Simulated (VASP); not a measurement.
# TiO2 (Anatase): time-dependent DFT spectra

Wanted: excitation energies of TiO2 (Anatase) from time-dependent DFT. No run with exact exchange ended well, so the account stays semilocal. The cell is of the anatase type, one of the forms listed for this formula. The start is a cell from a database of measured crystal structures.

Method: LDA, no spin polarisation; plane waves and PAW (Ti_sv, O), in the first sound run; inputs show where later runs differ, in VASP 6.6.1.

### 1. Starting point

The structure is tetragonal, space group I4_1/amd (No. 141). The conventional cell has a = 3.784 Å, b = 3.784 Å, c = 9.515 Å, α = 90.00°, β = 90.00°, γ = 90.00°. Nearest to Ti lie 6 O at 1.93 to 1.98 Å. Nearest to O lie 3 Ti at 1.93 to 1.98 Å. Farther neighbours and most contacts between anions are not listed.

As a file:

```cif
data_structure
_symmetry_space_group_name_H-M 'I4_1/amd:1'
_symmetry_Int_Tables_number 141
_cell_length_a 3.7842
_cell_length_b 3.7842
_cell_length_c 9.5146
_cell_angle_alpha 90.000
_cell_angle_beta 90.000
_cell_angle_gamma 90.000
_cell_volume 136.25
loop_
_atom_site_label
_atom_site_type_symbol
_atom_site_symmetry_multiplicity
_atom_site_Wyckoff_symbol
_atom_site_fract_x
_atom_site_fract_y
_atom_site_fract_z
_atom_site_occupancy
Ti1 Ti 4 a 0.00000 0.50000 0.25000 1
O1 O 8 e 0.50000 0.50000 0.29190 1
```

### 2. Ground state at LDA

The orbitals come from a self-consistent LDA run. A small SIGMA keeps every occupation at zero or full.

INCAR

```
SYSTEM = TiO2
PREC = Accurate
ENCUT = 420
EDIFF = 1E-08
NELM = 100
ISMEAR = 0
SIGMA = 0.01
LREAL = .FALSE.
ALGO = Normal
GGA = CA
NBANDS = 30
LASPH = .TRUE.
LORBIT = 11
LWAVE = .TRUE.
LCHARG = .FALSE.
KPAR = 8
```

POSCAR

```
TiO2
1.0
   -1.8921000000      1.8921000000      4.7573000000
    1.8921000000     -1.8921000000      4.7573000000
    1.8921000000      1.8921000000     -4.7573000000
Ti O
2 4
Direct
    0.7500000000      0.2500000000      0.5000000000
    0.0000000000      0.0000000000      0.0000000000
    0.7919000000      0.7919000000      0.0000000000
    0.5419000000      0.0419000000      0.5000000000
    0.9581000000      0.4581000000      0.5000000000
    0.2081000000      0.2081000000      0.0000000000
```

KPOINTS

```
Automatic mesh
0
Gamma
6 6 6
0 0 0
```

PAW data sets: Ti_sv and O (PBE family, release 64).

Launch:

```sh
mpirun -np 8 vasp_std
```

The program printed:

```text
[banner, memory and clock lines left out]
running    8 mpi-ranks, on    1 nodes
 distrk:  each k-point on    1 cores,    8 groups
 distr:  one band on    1 cores,    1 groups

 POSCAR found type information on POSCAR TiO
 POSCAR found :  2 types and       6 ions
|                                                                             |
|           W    W    AA    RRRRR   N    N  II  N    N   GGGG   !!!           |
|           W    W   A  A   R    R  NN   N  II  NN   N  G    G  !!!           |
|           W    W  A    A  R    R  N N  N  II  N N  N  G       !!!           |
|           W WW W  AAAAAA  RRRRR   N  N N  II  N  N N  G  GGG   !            |
|           WW  WW  A    A  R   R   N   NN  II  N   NN  G    G                |
|           W    W  A    A  R    R  N    N  II  N    N   GGGG   !!!           |
|                                                                             |
|     For optimal performance we recommend to set                             |
|       NCORE = 2 up to number-of-cores-per-socket                            |
|     NCORE specifies how many cores store one orbital (NPAR=cpu/NCORE).      |
|     This setting can greatly improve the performance of VASP for DFT.       |
|     The default, NCORE=1 might be grossly inefficient on modern             |
|     multi-core architectures or massively parallel machines. Do your        |
|     Unfortunately you need to use the default for GW and RPA                |
|     calculations (for HF NCORE is supported but not extensively tested      |
|     yet).                                                                   |
|                                                                             |

|                                                                             |
|               ----> ADVICE to this user running VASP <----                  |
|                                                                             |
|     You enforced a specific xc type in the INCAR file but a different       |
|     [... a line on the potential file left out ...]
|     I HOPE YOU KNOW WHAT YOU ARE DOING!                                     |
|                                                                             |

 LDA part: xc-table for (Slater(with rela. corr.)+CA(PZ))
 , standard interpolation
 POSCAR, INCAR and KPOINTS ok, starting setup
 FFT: planning ... GRIDC
 FFT: planning ... GRID_SOFT
 FFT: planning ... GRID
 WAVECAR not read
 entering main loop
       N       E                     dE             d eps       ncg     rms          rms(c)
DAV:   1     0.607150114357E+03    0.60715E+03   -0.21930E+04  1808   0.161E+03
DAV:   2     0.182773834699E+02   -0.58887E+03   -0.55874E+03  2040   0.503E+02
DAV:   3    -0.710020475304E+02   -0.89279E+02   -0.88293E+02  2678   0.189E+02
DAV:   4    -0.750966993905E+02   -0.40947E+01   -0.40903E+01  2514   0.390E+01
DAV:   5    -0.752595415270E+02   -0.16284E+00   -0.16281E+00  2422   0.619E+00    0.323E+01
DAV:   6    -0.595911365482E+02    0.15668E+02   -0.96858E+01  2312   0.959E+01    0.116E+01
DAV:   7    -0.592259220705E+02    0.36521E+00   -0.15163E+01  2308   0.317E+01    0.886E+00
DAV:   8    -0.591233509669E+02    0.10257E+00   -0.33394E+00  2172   0.185E+01    0.384E+00
DAV:   9    -0.589671008512E+02    0.15625E+00   -0.10257E+00  2182   0.976E+00    0.102E+00
DAV:  10    -0.589750100760E+02   -0.79092E-02   -0.10794E-01  2150   0.242E+00    0.530E-01
DAV:  11    -0.589698803766E+02    0.51297E-02   -0.24623E-02  2262   0.102E+00    0.770E-02
DAV:  12    -0.589700988013E+02   -0.21842E-03   -0.20335E-03  1932   0.514E-01    0.156E-01
DAV:  13    -0.589699064706E+02    0.19233E-03   -0.54362E-04  2144   0.239E-01    0.362E-02
DAV:  14    -0.589699033196E+02    0.31510E-05   -0.72623E-05  2536   0.765E-02    0.126E-02
DAV:  15    -0.589699030901E+02    0.22951E-06   -0.10478E-05  2308   0.309E-02    0.586E-03
DAV:  16    -0.589699029664E+02    0.12366E-06   -0.78577E-07  2106   0.795E-03    0.221E-03
DAV:  17    -0.589699029468E+02    0.19621E-07   -0.20476E-07  2268   0.320E-03    0.298E-04
DAV:  18    -0.589699029472E+02   -0.38017E-09   -0.71500E-09   978   0.609E-04
   1 F= -.58969903E+02 E0= -.58969903E+02  d E =-.111412E-12
 writing wavefunctions
```

Run time: 5.6 s. Hardware: 8 MPI ranks of Intel Xeon 6975P-C (Granite Rapids), shared host; peak memory 1.6 GiB; 40 s of CPU time.

The logs omit lines about the potential files and the build; timing stands in the text.

OUTCAR, selected parts (step 2):

```text
ion  position               nearest neighbor table
   1  0.750  0.250  0.500-   3 1.93   6 1.93   3 1.93   6 1.93   5 1.98   4 1.98
   2  0.000  0.000  0.000-   4 1.93   5 1.93   4 1.93   5 1.93   3 1.98   6 1.98
   3  0.792  0.792  0.000-   1 1.93   1 1.93   2 1.98
   4  0.542  0.042  0.500-   2 1.93   2 1.93   1 1.98
   5  0.958  0.458  0.500-   2 1.93   2 1.93   1 1.98
   6  0.208  0.208  0.000-   1 1.93   1 1.93   2 1.98

  LATTYP: Found a body centered tetragonal cell.
 ALAT       =     3.7842000000
 C/A-ratio  =     2.5142962846

 Subroutine GETGRP returns: Found 16 space group operations
 (whereof  8 operations were pure point group operations)

The static configuration has the point symmetry D_2d.
 The point group associated with its full space group is D_4h.

 Found     30 irreducible k-points:

   k-points           NKPTS =     30   k-points in BZ     NKDIM =     30   number of bands    NBANDS=     30

   dimension x,y,z NGX =    36 NGY =   36 NGZ =   36
   dimension x,y,z NGXF=    72 NGYF=   72 NGZF=   72

   ENCUT  =  420.0 eV  30.87 Ry    5.56 a.u.   9.12  9.12  9.12*2*pi/ulx,y,z

   NELECT =      48.0000    total number of electrons

 k-points in reciprocal lattice and weights: Automatic mesh
   0.00000000  0.00000000  0.00000000       0.005
   0.16666667 -0.00000000  0.00000000       0.037
   0.33333333  0.00000000  0.00000000       0.037
   0.50000000  0.00000000  0.00000000       0.019
   0.16666667  0.16666667  0.00000000       0.037
   0.33333333  0.16666667 -0.00000000       0.074
   0.50000000  0.16666667  0.00000000       0.074
  -0.33333333  0.16666667 -0.00000000       0.074
  -0.16666667  0.16666667  0.00000000       0.019
[...]
-0.33333333 -0.33333333  0.33333333       0.009
   0.50000000  0.50000000  0.50000000       0.005

 average (electrostatic) potential at core
       1 -76.7997       2 -76.7997       3 -70.3112       4 -70.3112       5 -70.3112
       6 -70.3112

 E-fermi :   3.0280

 k-point     1 :       0.0000    0.0000    0.0000
  band No.  band energies     occupation
    ...
     20       2.2520      2.00000
     21       2.2520      2.00000
     22       2.2561      2.00000
     23       2.5449      2.00000
     24       2.5449      2.00000
     25       5.0181      0.00000
     26       5.7857      0.00000
     27       6.9330      0.00000
     28       6.9330      0.00000
     29       6.9737      0.00000
    ...

 k-point     2 :       0.1667   -0.0000    0.0000
  band No.  band energies     occupation
    ...
     20       1.6887      2.00000
     21       1.9892      2.00000
     22       2.2457      2.00000
     23       2.2818      2.00000
     24       2.5545      2.00000
     25       5.6038      0.00000
     26       5.8984      0.00000
     27       6.4106      0.00000
     28       6.6433      0.00000
     29       6.8669      0.00000
    ...

 k-point     3 :       0.3333    0.0000    0.0000
  band No.  band energies     occupation
    ...
     20       1.1382      2.00000
     21       1.3161      2.00000
     22       2.1369      2.00000
     23       2.2008      2.00000
     24       2.4344      2.00000
     25       6.0226      0.00000
     26       6.3438      0.00000
     27       6.4951      0.00000
     28       6.5626      0.00000
     29       6.8744      0.00000
    ...

  Total       -4.2930267     -4.2930267     -3.9152395      0.0000000     -0.0000000      0.0000000
  in kB     -100.9637496   -100.9637496    -92.0789205      0.0000000     -0.0000000      0.0000000
  external PRESSURE =     -98.0021399 kB  Pullay stress =       0.0000000 kB

  energy-cutoff  :      420.00
  volume of cell :       68.13
      direct lattice vectors                 reciprocal lattice vectors
    -1.892100000  1.892100000  4.757300000     0.000000000  0.264256646  0.105101633
     1.892100000 -1.892100000  4.757300000     0.264256646  0.000000000  0.105101633
     1.892100000  1.892100000 -4.757300000     0.264256646  0.264256646  0.000000000

 POSITION                                       TOTAL-FORCE (eV/Angst)
 -----------------------------------------------------------------------------------
      0.00000      1.89210      2.37865         0.000000      0.000000     -0.000000
      0.00000      0.00000      0.00000         0.000000      0.000000      0.000000
      0.00000      0.00000      7.53461        -0.000000      0.000000      0.084970
      0.00000      1.89210      0.39866         0.000000     -0.000000      0.084970
      0.00000      1.89210      4.35864         0.000000     -0.000000     -0.084970
      0.00000      0.00000      1.97999        -0.000000      0.000000     -0.084970
 -----------------------------------------------------------------------------------
    total drift:                               -0.000000      0.000000     -0.000000

  FREE ENERGIE OF THE ION-ELECTRON SYSTEM (eV)
  ---------------------------------------------------
  free  energy   TOTEN  =       -58.9699029472 eV

  energy  without entropy=      -58.9699029472  energy(sigma->0) =      -58.96990295

 total charge
# of ion       s       p       d       tot
------------------------------------------
    1        2.227   6.309   1.782  10.318
    2        2.227   6.309   1.782  10.318
    3        1.578   3.487   0.000   5.065
    4        1.578   3.487   0.000   5.065
    5        1.578   3.487   0.000   5.065
    6        1.578   3.487   0.000   5.065
--------------------------------------------------
tot         10.766  26.566   3.565  40.897

[... 3 further parts left out ...]
```

The gap is read on the k-mesh alone, so it is an upper bound where the band edges lie off the mesh. The PAW data sets were made with PBE, though LDA sets exist; this is a small mismatch.

This step gave:

* free energy (TOTEN): -58.9699 eV
* Fermi energy: 3.028 eV
* pressure: -9.800 GPa
* gap on the k-mesh: 2.036 eV
* least direct gap on the k-mesh: 2.352 eV

### 3. Empty bands

ALGO = Exact diagonalises the converged Hamiltonian in one step, and LOPTICS writes the k-derivatives of the orbitals (WAVEDER), which give the transition dipoles.

INCAR

```
SYSTEM = TiO2
PREC = Accurate
ENCUT = 420
ISMEAR = 0
SIGMA = 0.01
LREAL = .FALSE.
GGA = CA
NBANDS = 40
LASPH = .TRUE.
ALGO = Exact
NELM = 1
LWAVE = .TRUE.
LCHARG = .FALSE.
LOPTICS = .TRUE.
NEDOS = 1000
CSHIFT = 0.1
```

POSCAR is that of step 2.

KPOINTS is that of step 2.

Launch:

```sh
mpirun -np 8 vasp_std
```

The program printed:

```text
[banner, memory and clock lines left out]
running    8 mpi-ranks, on    1 nodes
 distrk:  each k-point on    8 cores,    1 groups
 distr:  one band on    1 cores,    8 groups

 POSCAR found type information on POSCAR TiO
 POSCAR found :  2 types and       6 ions
 [... a notice as in an earlier step ...]

 [... a notice as in an earlier step ...]

 LDA part: xc-table for (Slater(with rela. corr.)+CA(PZ))
 , standard interpolation
 found WAVECAR, reading the header
  number of bands has changed, file:    30 present:    40
  trying to continue reading WAVECAR, but it might fail
 POSCAR, INCAR and KPOINTS ok, starting setup
 FFT: planning ... GRIDC
 FFT: planning ... GRID_SOFT
 FFT: planning ... GRID
 reading WAVECAR
 random initialization beyond band           30
 the WAVECAR file was read successfully
 initial charge from wavefunction
 entering main loop
       N       E                     dE             d eps       ncg     rms          rms(c)
DIA:   1    -0.589699029483E+02   -0.58970E+02    0.00000E+00     0   0.000E+00
   1 F= -.58969903E+02 E0= -.58969903E+02  d E =-.551450E-20
 writing wavefunctions
 optical routines
 imaginary and real dielectric function
 recalculating local potential from charge density
 direction            1
 direction            2
 direction            3
```

Elapsed: 15 s, on 8 MPI ranks; peak memory 2.3 GiB.

OUTCAR, selected parts (step 3):

```text
 Found     30 irreducible k-points:

   k-points           NKPTS =     30   k-points in BZ     NKDIM =     30   number of bands    NBANDS=     40

   NELECT =      48.0000    total number of electrons

 E-fermi :   3.0437

 k-point     3 :       0.3333    0.0000    0.0000
  band No.  band energies     occupation
    ...
     20       1.1382      2.00000
     21       1.3161      2.00000
     22       2.1369      2.00000
     23       2.2008      2.00000
     24       2.4344      2.00000
     25       6.0226      0.00000
     26       6.3437      0.00000
     27       6.4950      0.00000
     28       6.5626      0.00000
     29       6.8744      0.00000
    ...

 k-point     4 :       0.5000    0.0000    0.0000
  band No.  band energies     occupation
    ...
     20       1.0092      2.00000
     21       1.0248      2.00000
     22       2.0397      2.00000
     23       2.1746      2.00000
     24       2.3862      2.00000
     25       6.1670      0.00000
     26       6.4912      0.00000
     27       6.5217      0.00000
     28       6.6216      0.00000
     29       7.2647      0.00000
    ...

  Total       -4.2928187     -4.2928187     -3.9150961      0.0000000      0.0000000      0.0000000
  in kB     -100.9588564   -100.9588564    -92.0755481      0.0000000      0.0000000      0.0000000
  external PRESSURE =     -97.9977536 kB  Pullay stress =       0.0000000 kB

 POSITION                                       TOTAL-FORCE (eV/Angst)
 -----------------------------------------------------------------------------------
      0.00000      1.89210      2.37865        -0.000000     -0.000000     -0.000000
      0.00000      0.00000      0.00000        -0.000000     -0.000000     -0.000000
      0.00000      0.00000      7.53461         0.000000     -0.000000      0.084961
      0.00000      1.89210      0.39866        -0.000000      0.000000      0.084961
      0.00000      1.89210      4.35864        -0.000000      0.000000     -0.084961
      0.00000      0.00000      1.97999         0.000000     -0.000000     -0.084961
 -----------------------------------------------------------------------------------
    total drift:                               -0.000000      0.000000     -0.000000

  FREE ENERGIE OF THE ION-ELECTRON SYSTEM (eV)
  ---------------------------------------------------
  free  energy   TOTEN  =       -58.9699029483 eV

  energy  without entropy=      -58.9699029483  energy(sigma->0) =      -58.96990295

 plasma frequency squared (from intraband transitions) (eV^2)
  --------------------------------------------------------------------------------------
       0.000       0.000       0.000
       0.000       0.000       0.000
      -0.000       0.000       0.000

[... 10 parts as in an earlier step ...]

[... 3 further parts left out ...]
```

WAVECAR now holds 40 bands for 48 electrons. Its independent-particle dielectric tensor has xx, yy, zz = 6.8, 6.8, 6.5 on this mesh, which isn't tested for convergence in mesh or bands and lacks local fields.

(Part 1 of 3 ends here.)

[Lines on the potential files, build, host, timing and source positions are cut from VASP's logs without a mark.]

[Logs are printed without paths, hosts, clocks, repeated set-up lines and the standing remarks that a program may print on its own settings, such as how far it seeks lower states.]

[Hosts, paths, dates, database ids (printed as entryN), source tags and the programs' standing remarks are cut or masked in the printed files.]

[Pressures printed for these runs are not shown converged in the cutoff: they can be off by several GPa and have the wrong sign.]

[In band tables of VASP the shares of atoms and orbitals are scaled to a sum of 1 inside the atoms' spheres.]
